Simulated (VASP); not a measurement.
Computed with LDA (Ceperley-Alder, Perdew-Zunger), VASP's LDA PAW potentials (set 64) (plane waves; VASP).

VASP ran on this input.

**INCAR**
```
SYSTEM = CsPbBr3
PREC = Accurate
ENCUT = 400
EDIFF = 1E-7
NELM = 100
ALGO = Normal
LREAL = .FALSE.
LASPH = .TRUE.
ISMEAR = 0
SIGMA = 0.01
LMAXMIX = 4
LWAVE = .FALSE.
LCHARG = .FALSE.
LOPTICS = .TRUE.
NBANDS = 78
NEDOS = 1001
CSHIFT = 0.1
```

POSCAR:
```
CsPbBr3
5.779050
  0.9999999159   0.0000000000   0.0000000000
  0.0000000000   0.9999999159   0.0000000000
  0.0000000000   0.0000000000   0.9999999159
Cs Pb Br
1 1 3
direct
  0.0000000000   0.0000000000   0.0000000000
  0.5000000000   0.5000000000   0.5000000000
  0.5000000000   0.0000000000   0.5000000000
  0.0000000000   0.5000000000   0.5000000000
  0.5000000000   0.5000000000   0.0000000000
```

**KPOINTS**
```
Automatic mesh
0
Gamma
5 5 5
0 0 0
```

POTCAR, in this order: Cs_sv Pb_d Br (LDA.64 set). Program: vasp_std.

The run wrote:

File OSZICAR:
```
       N       E                     dE             d eps       ncg     rms          rms(c)
DAV:   1     0.334297415911E+03    0.33430E+03   -0.13440E+04  1560   0.417E+02
DAV:   2     0.226742045769E+02   -0.31162E+03   -0.28130E+03  1728   0.129E+02
DAV:   3    -0.172880446681E+02   -0.39962E+02   -0.38833E+02  1880   0.536E+01
DAV:   4    -0.183317435969E+02   -0.10437E+01   -0.10419E+01  1880   0.939E+00
DAV:   5    -0.183535168578E+02   -0.21773E-01   -0.21771E-01  2064   0.140E+00    0.471E+00
DAV:   6    -0.179190123386E+02    0.43450E+00   -0.17812E-01  2380   0.326E+00    0.260E+00
DAV:   7    -0.178679089324E+02    0.51103E-01   -0.13596E-01  2296   0.126E+00    0.109E+00
DAV:   8    -0.178658358503E+02    0.20731E-02   -0.24687E-02  2234   0.610E-01    0.271E-01
DAV:   9    -0.178643274649E+02    0.15084E-02   -0.24636E-03  2240   0.270E-01    0.627E-02
DAV:  10    -0.178643104065E+02    0.17058E-04   -0.32431E-04  2170   0.596E-02    0.191E-02
DAV:  11    -0.178643090944E+02    0.13121E-05   -0.26903E-05  2176   0.123E-02    0.687E-03
DAV:  12    -0.178643078111E+02    0.12833E-05   -0.18330E-06  1984   0.369E-03    0.463E-03
DAV:  13    -0.178643075812E+02    0.22998E-06   -0.45182E-07  2016   0.257E-03    0.104E-03
DAV:  14    -0.178643075816E+02   -0.48885E-09   -0.41501E-08  1424   0.602E-04
   1 F= -.17864308E+02 E0= -.17864308E+02  d E =-.423161E-16
 imaginary and real dielectric function
```

**OUTCAR**
```
------------------------ aborting loop because EDIFF is reached ----------------------------------------
  FORCE on cell =-STRESS in cart. coord.  units (eV):
  Direction    XX          YY          ZZ          XY          YZ          ZX
  --------------------------------------------------------------------------------------
  Total       -0.2126215     -0.2126215     -0.2126215      0.0000000      0.0000000     -0.0000000
  in kB       -1.7650151     -1.7650151     -1.7650151      0.0000000      0.0000000     -0.0000000
  external PRESSURE =      -1.7650151 kB  Pullay stress =       0.0000000 kB
  volume of cell :      193.01
      direct lattice vectors                 reciprocal lattice vectors
     5.779049514  0.000000000  0.000000000     0.173038836  0.000000000  0.000000000
     0.000000000  5.779049514  0.000000000     0.000000000  0.173038836  0.000000000
     0.000000000  0.000000000  5.779049514     0.000000000  0.000000000  0.173038836
 POSITION                                       TOTAL-FORCE (eV/Angst)
 -----------------------------------------------------------------------------------
      0.00000      0.00000      0.00000         0.000000      0.000000      0.000000
      2.88952      2.88952      2.88952         0.000000      0.000000      0.000000
      2.88952      0.00000      2.88952         0.000000      0.000000      0.000000
      0.00000      2.88952      2.88952         0.000000      0.000000      0.000000
      2.88952      2.88952      0.00000         0.000000      0.000000      0.000000
 -----------------------------------------------------------------------------------
    total drift:                                0.000000      0.000000     -0.000000
  FREE ENERGIE OF THE ION-ELECTRON SYSTEM (eV)
  ---------------------------------------------------
  free  energy   TOTEN  =       -17.8643075816 eV

  energy  without entropy=      -17.8643075816  energy(sigma->0) =      -17.86430758

 plasma frequency squared (from intraband transitions) (eV^2)
  --------------------------------------------------------------------------------------
       0.000       0.000       0.000
       0.000       0.000      -0.000
       0.000      -0.000       0.000

 plasma frequency squared (from interband transitions, int dw w eps(2)(w)) (eV^2)
  --------------------------------------------------------------------------------------
     255.828       0.000      -0.000      -0.000       0.000      -0.000
      -0.000       0.000     255.828       0.000      -0.000       0.000
       0.000       0.000      -0.000      -0.000     255.828       0.000
```
(Selected blocks of OUTCAR.)

**OUTCAR**
```
 val. band max:        0.9628694177   @ k =   0.4000   0.4000   0.4000

 cond. band min:       3.4112764652   @ k =   0.4000   0.4000   0.4000


 Fermi energy:         1.0174358504

 k-point     1 :       0.0000    0.0000    0.0000
  band No.  band energies     occupation
      1     -19.8898      2.00000
      2     -15.3398      2.00000
      3     -15.3398      2.00000
      4     -15.1107      2.00000
      5     -15.1107      2.00000
      6     -15.1107      2.00000
      7     -13.5444      2.00000
      8     -12.6721      2.00000
      9     -12.6721      2.00000
     10      -6.7004      2.00000
     11      -6.7004      2.00000
     12      -6.7004      2.00000
     13      -5.4719      2.00000
     14      -3.1169      2.00000
     15      -3.1169      2.00000
     16      -3.1169      2.00000
     17      -0.7781      2.00000
     18      -0.7781      2.00000
     19      -0.7781      2.00000
     20      -0.6326      2.00000
     21      -0.6326      2.00000
     22      -0.6326      2.00000
     23       4.1442      0.00000
     24       5.2373      0.00000
     25       5.2373      0.00000
     26       6.0693      0.00000
     27       6.0693      0.00000
     28       6.0693      0.00000
     29       7.7106      0.00000
     30       7.7106      0.00000
     31       7.7106      0.00000
     32       9.0673      0.00000
     33       9.0673      0.00000
     34       9.0673      0.00000
     35      11.2837      0.00000
     36      11.2837      0.00000
     37      11.2837      0.00000
     38      11.6127      0.00000
     39      11.6127      0.00000
     40      11.9871      0.00000
     41      13.6907      0.00000
     42      13.6907      0.00000
     43      13.9588      0.00000
     44      13.9588      0.00000
     45      13.9588      0.00000
     46      14.5550      0.00000
     47      14.5550      0.00000
     48      14.5550      0.00000
     49      14.6739      0.00000
     50      14.6739      0.00000
     51      14.6739      0.00000
...
```

The dielectric response may not be converged in the k-mesh. The 5×5×5 Gamma-centred mesh misses the R point (0.5, 0.5, 0.5), where the cubic form has both its band edges, so the gap between the printed band edges is too wide. Unless said otherwise, spin-orbit coupling is left out, though it shifts the bands of the heavy elements here.

The compound is CsPbBr3 in the cubic perovskite structure, the ideal cubic form; the compound distorts at low or room temperature. It was relaxed first.
